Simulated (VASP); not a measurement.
VASP runs on CsCl (CsCl type) share one base input (PBE GGA, plane waves, VASP's PBE PAW potentials (set 64)) and change the settings named in each case.

POSCAR:
```
CsCl
1
    4.0142800000     0.0000000000     0.0000000000
    0.0000000000     4.2306000000     0.0000000000
    0.0000000000     0.0000000000     4.0645600000
Cs Cl
1 1
Direct
  0.0000000000   0.0000000000   0.0000000000
  0.5129500000   0.5000000000   0.5000000000
```

File KPOINTS:
```
Automatic
0
Gamma
 6 6 6
0 0 0
```

**INCAR**
```
# general
SYSTEM  = CsCl
PREC    = Accurate
ENCUT   = 400
LREAL   = .FALSE.
LASPH   = .TRUE.

# electronic loop
EDIFF   = 1E-6
NELM    = 100
ALGO    = Normal
LMAXMIX = 4

# smearing
ISMEAR  = 0
SIGMA   = 0.05

# functional
GGA     = PE

# ions
ISIF    = 2

# output
LWAVE   = .FALSE.
LCHARG  = .FALSE.
```

POTCAR, in this order: Cs_sv Cl (PBE.64 set). Program: vasp_std.

```tsv
change	electronic steps
base run	12
ALGO = Fast	15
ALGO = VeryFast	20
ALGO = All	15
ALGO = Damped	21
ALGO = Conjugate	15
```
 Unless said otherwise, spin-orbit coupling is left out, though it shifts the bands of the heavy elements here.

Left out are runs that ran out of time, are held back, or changed the cell or the kind of run, fixed moments of cells without a moment, rows past the twelfth, gaps on odd meshes, pressures of charged cells and columns that move by less than the noise.

The compound is CsCl in the CsCl type structure. The cell was not relaxed at this level, it is distorted from the ideal structure.
